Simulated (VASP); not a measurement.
VASP ran on this input.

### POSCAR
```
TiCo
1
    2.9900000000     0.0000000000     0.0000000000
    0.0000000000     2.9900000000     0.0000000000
    0.0000000000     0.0000000000     2.9900000000
Ti Co
1 1
Direct
  0.0401337793   0.0167224080   0.0000000000
  0.5000000000   0.5000000000   0.5000000000
```

### INCAR
```
SYSTEM = TiCo
PREC = Accurate
ENCUT = 400
EDIFF = 1E-6
NELM = 100
ALGO = Normal
LREAL = .FALSE.
LASPH = .TRUE.
ISMEAR = 1
SIGMA = 0.1
GGA = PE
LMAXMIX = 4
LWAVE = .FALSE.
LCHARG = .FALSE.
ISIF = 2
IBRON = 2
NSW = 10
POTIM = 0.5
ISYM = 0
```

File KPOINTS:
```
Automatic mesh
0
Gamma
9 9 9
0 0 0
```

POTCAR, in this order: Ti_sv Co (PBE.64 set). Program: vasp_std.

The run wrote:

File standard output:
```
...
       N       E                     dE             d eps       ncg     rms          rms(c)
DAV:   1    -0.155782685882E+02   -0.25499E-04   -0.51672E-06 12260   0.473E-02    0.522E-04
DAV:   2    -0.155782686281E+02   -0.39927E-07   -0.45610E-07  5806   0.960E-03
      2 T=     0. E= -.15578239E+02 F= -.15578269E+02 E0= -.15576587E+02  EK= 0.29651E-04 SP= 0.00E+00 SK= 0.00E+00
 bond charge predicted
 prediction of wavefunctions
       N       E                     dE             d eps       ncg     rms          rms(c)
DAV:   1    -0.155783199584E+02   -0.51370E-04   -0.54967E-06 12308   0.576E-02    0.985E-04
DAV:   2    -0.155783200378E+02   -0.79409E-07   -0.79128E-07  5738   0.122E-02
      3 T=     1. E= -.15578239E+02 F= -.15578320E+02 E0= -.15576638E+02  EK= 0.81043E-04 SP= 0.00E+00 SK= 0.00E+00
 bond charge predicted
 prediction of wavefunctions
       N       E                     dE             d eps       ncg     rms          rms(c)
DAV:   1    -0.155783963422E+02   -0.76384E-04   -0.42855E-05 12476   0.134E-01    0.168E-03
DAV:   2    -0.155783967839E+02   -0.44172E-06   -0.41707E-06 10454   0.261E-02
      4 T=     1. E= -.15578239E+02 F= -.15578397E+02 E0= -.15576714E+02  EK= 0.15767E-03 SP= 0.00E+00 SK= 0.00E+00
 bond charge predicted
 prediction of wavefunctions
       N       E                     dE             d eps       ncg     rms          rms(c)
DAV:   1    -0.155784978482E+02   -0.10151E-03   -0.75794E-05 12420   0.179E-01    0.224E-03
DAV:   2    -0.155784985398E+02   -0.69160E-06   -0.67954E-06 10394   0.335E-02
      5 T=     2. E= -.15578239E+02 F= -.15578499E+02 E0= -.15576814E+02  EK= 0.25942E-03 SP= 0.00E+00 SK= 0.00E+00
 bond charge predicted
 prediction of wavefunctions
       N       E                     dE             d eps       ncg     rms          rms(c)
DAV:   1    -0.155786243245E+02   -0.12648E-03   -0.11783E-04 12420   0.223E-01    0.306E-03
DAV:   2    -0.155786256312E+02   -0.13067E-05   -0.11934E-05 10982   0.446E-02    0.754E-03
DAV:   3    -0.155786252328E+02    0.39835E-06   -0.18880E-06  5518   0.186E-02
      6 T=     3. E= -.15578239E+02 F= -.15578625E+02 E0= -.15576938E+02  EK= 0.38618E-03 SP= 0.00E+00 SK= 0.00E+00
 bond charge predicted
 prediction of wavefunctions
       N       E                     dE             d eps       ncg     rms          rms(c)
DAV:   1    -0.155787755930E+02   -0.14996E-03   -0.16776E-04 12426   0.265E-01    0.294E-03
DAV:   2    -0.155787769765E+02   -0.13835E-05   -0.13928E-05 10574   0.473E-02    0.462E-03
DAV:   3    -0.155787768598E+02    0.11670E-06   -0.10109E-06  5494   0.143E-02
      7 T=     4. E= -.15578239E+02 F= -.15578777E+02 E0= -.15577087E+02  EK= 0.53778E-03 SP= 0.00E+00 SK= 0.00E+00
 bond charge predicted
 prediction of wavefunctions
       N       E                     dE             d eps       ncg     rms          rms(c)
DAV:   1    -0.155789513575E+02   -0.17438E-03   -0.22778E-04 12426   0.309E-01    0.338E-03
DAV:   2    -0.155789532169E+02   -0.18594E-05   -0.18805E-05 10538   0.546E-02    0.488E-03
DAV:   3    -0.155789531014E+02    0.11554E-06   -0.12638E-06  6184   0.160E-02
      8 T=     6. E= -.15578239E+02 F= -.15578953E+02 E0= -.15577261E+02  EK= 0.71400E-03 SP= 0.00E+00 SK= 0.00E+00
 bond charge predicted
 prediction of wavefunctions
       N       E                     dE             d eps       ncg     rms          rms(c)
DAV:   1    -0.155791514493E+02   -0.19823E-03   -0.29666E-04 12426   0.353E-01    0.386E-03
DAV:   2    -0.155791538623E+02   -0.24130E-05   -0.24421E-05 10460   0.622E-02    0.536E-03
DAV:   3    -0.155791537326E+02    0.12967E-06   -0.15980E-06  6730   0.179E-02
      9 T=     7. E= -.15578239E+02 F= -.15579154E+02 E0= -.15577459E+02  EK= 0.91462E-03 SP= 0.00E+00 SK= 0.00E+00
 bond charge predicted
 prediction of wavefunctions
       N       E                     dE             d eps       ncg     rms          rms(c)
DAV:   1    -0.155793755947E+02   -0.22173E-03   -0.37443E-04 12426   0.396E-01    0.434E-03
DAV:   2    -0.155793786327E+02   -0.30380E-05   -0.30768E-05 10418   0.698E-02    0.594E-03
DAV:   3    -0.155793784811E+02    0.15156E-06   -0.20097E-06  7378   0.201E-02
     10 T=     9. E= -.15578239E+02 F= -.15579378E+02 E0= -.15577680E+02  EK= 0.11394E-02 SP= 0.00E+00 SK= 0.00E+00
 bond charge predicted
 prediction of wavefunctions
 wavefunctions rotated
```

**OUTCAR**
```
------------------------ aborting loop because EDIFF is reached ----------------------------------------
  FORCE on cell =-STRESS in cart. coord.  units (eV):
  Direction    XX          YY          ZZ          XY          YZ          ZX
  --------------------------------------------------------------------------------------
  Total       -0.6890079     -0.5246532     -0.4899176      0.0117698     -0.0000002     -0.0000019
  in kB      -41.2972572    -31.4462861    -29.3643273      0.7054476     -0.0000139     -0.0001168
  external PRESSURE =     -34.0359569 kB  Pullay stress =       0.0000000 kB
  kinetic pressure (ideal gas correction) =      0.04 kB
  total pressure  =    -34.00 kB
  Total+kin.   -41.193     -31.428     -29.364       0.749       0.000       0.000
  volume of cell :       26.73
      direct lattice vectors                 reciprocal lattice vectors
     2.990000000  0.000000000  0.000000000     0.334448161  0.000000000  0.000000000
     0.000000000  2.990000000  0.000000000     0.000000000  0.334448161  0.000000000
     0.000000000  0.000000000  2.990000000     0.000000000  0.000000000  0.334448161
 POSITION                                       TOTAL-FORCE (eV/Angst)
 -----------------------------------------------------------------------------------
      0.11889      0.04954      2.99000        -0.478883     -0.199966      0.000013
      1.49590      1.49538      1.49500         0.478859      0.199810     -0.000019
 -----------------------------------------------------------------------------------
    total drift:                               -0.000023     -0.000156     -0.000006
  FREE ENERGIE OF THE ION-ELECTRON SYSTEM (eV)
  ---------------------------------------------------
  free  energy   TOTEN  =       -15.5793784811 eV

  energy  without entropy=      -15.5742841675  energy(sigma->0) =      -15.57768038
  ENERGY OF THE ELECTRON-ION-THERMOSTAT SYSTEM (eV)
  ---------------------------------------------------
% ion-electron   TOTEN  =       -15.579378  see above
  kinetic energy EKIN   =         0.001139
  kin. lattice  EKIN_LAT=         0.000000  (temperature    8.81 K)
  nose potential ES     =         0.000000
  nose kinetic   EPS    =         0.000000
  ---------------------------------------------------
  total energy   ETOTAL =       -15.578239 eV
```
(Selected blocks of OUTCAR.)

**Question.** The run ends quietly. Is anything wrong with it?

**Answer.** The cause: IBRION is misspelt, so VASP ignores the line and takes its default. The run ends without an error. Against the sound run, the energy per atom (σ→0) increases by 0.017 eV/atom; the pressure goes up by 0.91 GPa; the largest force goes up by 0.521 eV/Å. To mend it, set IBRION = 2, set NSW = 40, set EDIFFG = -0.01, remove IBRON, remove POTIM, remove ISYM.

The mended run (PBE GGA, plane waves, VASP's PBE PAW potentials (set 64)) converges, and its OSZICAR ends with
```
   3 F= -.15613332E+02 E0= -.15611499E+02  d E =-.350896E-01
```

The compound is TiCo in the CsCl type structure. The cell was not relaxed at this level, atoms are displaced from their ideal sites. The run is not spin-polarised, so no magnetic state was tried. The electron count is odd and the run is not spin-polarised, which forces a metal.
